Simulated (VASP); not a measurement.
Here is the system:

```yaml
crystal:
  lattice:
    - [1.35960, -2.35489, 0.00000]
    - [1.35960, 2.35489, 0.00000]
    - [0.00000, 0.00000, 4.28559]
  atoms:
    - { symbol: Ru, position: [0.33333, 0.66667, 0.26750] }
    - { symbol: Ru, position: [0.66667, 0.33333, 0.75000] }
```

The numbers are results of PBE GGA, VASP's PBE PAW potentials (set 64) (plane waves; VASP), not measurements. Numerical set-up: 480 eV cut-off, 14×14×8 Γ-centred mesh, first-order Methfessel-Paxton smearing of 0.10 eV, potentials Ru_pv.

### Question
Which forces act on the atoms, in eV/Å?

### Answer

```
atom     Fx     Fy      Fz
----  -----  -----  ------
Ru1   0.000  0.000  -0.948
Ru2   0.000  0.000   0.948
```

### Question
Give the stress tensor in GPa (positive for a compressed cell).

### Answer

```
1.37  0.00  0.00
0.00  1.37  0.00
0.00  0.00  3.44
```
The pressure is its mean diagonal, 2.06 GPa.

The compound is Ru in the hcp structure. This cell was strained or had an atom moved on purpose.
